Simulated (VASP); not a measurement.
A convergence study with VASP on Au (fcc): one setting is varied, all else stays as given below, so the limit is that of these other settings. The cell's lengths are 1 % over those of the tabulated start, which is still short of PBE's own equilibrium, as PBE overestimates the lattice constant of gold.

```yaml
crystal:
  lattice:
    - [0.00000, 2.06040, 2.06040]
    - [2.06040, 0.00000, 2.06040]
    - [2.06040, 2.06040, 0.00000]
  atoms:
    - { symbol: Au, position: [0.00000, 0.00000, 0.00000] }
```

Calculation: PBE GGA, VASP's PBE PAW potentials (set 64) (plane waves; VASP). The tightest run used: 1000 eV cut-off, 17×17×17 Γ-centred mesh, first-order Methfessel-Paxton smearing of 0.10 eV, potentials Au.

The reference is ENCUT = 1000, which took about 30 core-seconds. The timings are rough (shared machines, no repeats); factors under 2 mean little.

Task: Of the settings ENCUT = 150; ENCUT = 200; ENCUT = 250; ENCUT = 300; ENCUT = 350; ENCUT = 400; ENCUT = 450; ENCUT = 500; ENCUT = 550; ENCUT = 600; ENCUT = 650; ENCUT = 700; ENCUT = 750; ENCUT = 800; ENCUT = 850; ENCUT = 1000, which is the lowest that keeps the difference from the reference in E (eV/atom) within 0.002 from there on, and what does it cost?

Result: ENCUT = 350; its cost over the reference is about 1/3.
```csv
setting,difference in E (eV/atom),cost over the reference
ENCUT = 150,0.5978,about 1/7
ENCUT = 200,0.0854,about 1/7
ENCUT = 250,0.0093,about 1/6
ENCUT = 300,0.0055,about 1/6
ENCUT = 350,0.0001,about 1/3
ENCUT = 400,0.0001,about 1/3
ENCUT = 450,0.0002,about 1/3
ENCUT = 500,0.0002,within a factor of 2
ENCUT = 550,0.0000,about 1/3
ENCUT = 600,0.0001,about 1/3
ENCUT = 650,0.0001,about 1/3
ENCUT = 700,0.0001,within a factor of 2
ENCUT = 750,0.0001,within a factor of 2
ENCUT = 800,0.0001,within a factor of 2
ENCUT = 850,0.0000,within a factor of 2
ENCUT = 1000,0.0000,reference
```

Left out are rungs that failed or repeat a setting and relaxations that didn't move; long series are thinned to 24 rows.

The compound is Au in the fcc structure. The cell was not relaxed at this level.
